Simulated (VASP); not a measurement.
These are PBEsol GGA, VASP's PBE PAW potentials (set 64) (plane waves; VASP) values and carry that method's errors.

The input files of a VASP run:

**KPOINTS**
```
Automatic
0
gamma
16 16 16
```

INCAR:
```
SYSTEM = Au
PREC = Accurate
ENCUT = 500
EDIFF = 1E-6
NELM = 100
ALGO = Normal
LREAL = .FALSE.
LASPH = .TRUE.
ISMEAR = 1
SIGMA = 0.1
GGA = PS
LMAXMIX = 6
LWAVE = .FALSE.
LCHARG = .FALSE.
IBRION = 2
ISIF = 3
NSW = 40
EDIFFG = -0.02
PSTRESS = 300
```

File POSCAR:
```
Au
1
   -0.0000000000     1.9605202215     1.9605202215
    1.9605202215     0.0000000000     1.9605202215
    1.9605202215     1.9605202215     0.0000000000
Au
1
Direct
  0.0000000000   0.0000000000   1.0000000000
```

POTCAR, in this order: Au (PBE.64 set). Program: vasp_std.

Unless said otherwise, spin-orbit coupling is left out, though it shifts the bands of the heavy elements here.

Question: Predict the energy per atom (σ→0) and band gap (on the k-mesh), and read the approximate pressure off PSTRESS (given in kbar).

Answer: 
```
Item                                                        Result
------------------------  ----------------------------------------
energy per atom (σ→0)                               -3.765 eV/atom
band gap (on the k-mesh)  none (metal, semimetal or under 0.01 eV)
pressure                                                 29.92 GPa
```

File OSZICAR:
```
...
DAV:   5    -0.409210073846E+01   -0.46964E-05   -0.46963E-05  2898   0.673E-02    0.142E+01
DAV:   6    -0.380252038511E+01    0.28958E+00   -0.79130E-01  2659   0.899E+00    0.840E+00
DAV:   7    -0.376872219866E+01    0.33798E-01   -0.13298E-01  2784   0.359E+00    0.306E+00
DAV:   8    -0.376498119380E+01    0.37410E-02   -0.53670E-03  2767   0.842E-01    0.291E-01
DAV:   9    -0.376497613834E+01    0.50555E-05   -0.12455E-05  2891   0.416E-02    0.969E-03
DAV:  10    -0.376497916439E+01   -0.30260E-05   -0.11382E-06  2785   0.953E-03    0.207E-03
DAV:  11    -0.376497922232E+01   -0.57929E-07   -0.29090E-08  1344   0.186E-03
   1 F= -.94299458E+00 E0= -.94293055E+00  d E =-.942995E+00
```

F and E0 on the log's last line include the pressure-volume term, so they are enthalpies; the energy per atom in the table leaves that term out.

The compound is Au in the fcc structure. It was relaxed first under an external pressure of 30 GPa.
